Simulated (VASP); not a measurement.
Data:

```
Mg2Si
1.0
    0.00000     3.16078     3.16078
    3.16078     0.00000     3.16078
    3.16078     3.16078     0.00000
Mg Si
2 1
Direct
  0.25000   0.25000   0.25000
  0.75000   0.75000   0.75000
  0.00000   0.00000   0.00000
```

These are PBEsol GGA, VASP's PBE PAW potentials (set 64) (plane waves; VASP) values and carry that method's errors. Numerical set-up: 480 eV cut-off, 8×8×8 Γ-centred mesh, Gaussian smearing of 0.050 eV, potentials Mg Si.

Each row applies one change to this cell, which was relaxed at other settings and keeps the small stress of the first row; at a fixed cut-off the stress holds a Pulay part, so it need not integrate to ΔE exactly. Stress is in GPa, positive when the cell is compressed; gaps are those on the k-mesh, and 0.00 means metallic.

```csv
change,ΔE (meV/atom),σxx,σyy,σzz,"largest shear component, with its sign (GPa)",gap (eV)
none,0.0,0.08,0.08,0.08,0.00,0.11
atom 3 (Si) moved by 0.020 Å along z,0.3,0.09,0.09,0.08,0.00,0.11
atom 3 (Si) moved by -0.020 Å along z,0.3,0.09,0.09,0.08,0.00,0.11
atom 3 (Si) moved by 0.040 Å along z,1.4,0.12,0.12,0.10,0.00,0.11
atom 3 (Si) moved by -0.040 Å along z,1.4,0.12,0.12,0.10,0.00,0.11
atom 3 (Si) moved by 0.070 Å along z,4.3,0.20,0.20,0.13,0.00,0.10
atom 3 (Si) moved by -0.070 Å along z,4.3,0.20,0.20,0.13,0.00,0.10
atom 3 (Si) moved by 0.100 Å along z,8.7,0.33,0.33,0.18,0.00,0.10
atom 3 (Si) moved by -0.100 Å along z,8.7,0.33,0.33,0.18,0.00,0.10
atom 3 (Si) moved by 0.140 Å along z,17.0,0.56,0.56,0.27,0.00,0.09
atom 3 (Si) moved by -0.140 Å along z,17.0,0.56,0.56,0.27,0.00,0.09
atom 3 (Si) moved by 0.180 Å along z,28.1,0.88,0.88,0.39,0.00,0.08
atom 3 (Si) moved by -0.180 Å along z,28.1,0.88,0.88,0.39,0.00,0.08
```

Failed runs are left out, and for metals the shear rows, which the mesh's noise covers.

The compound is Mg2Si in the antifluorite structure.
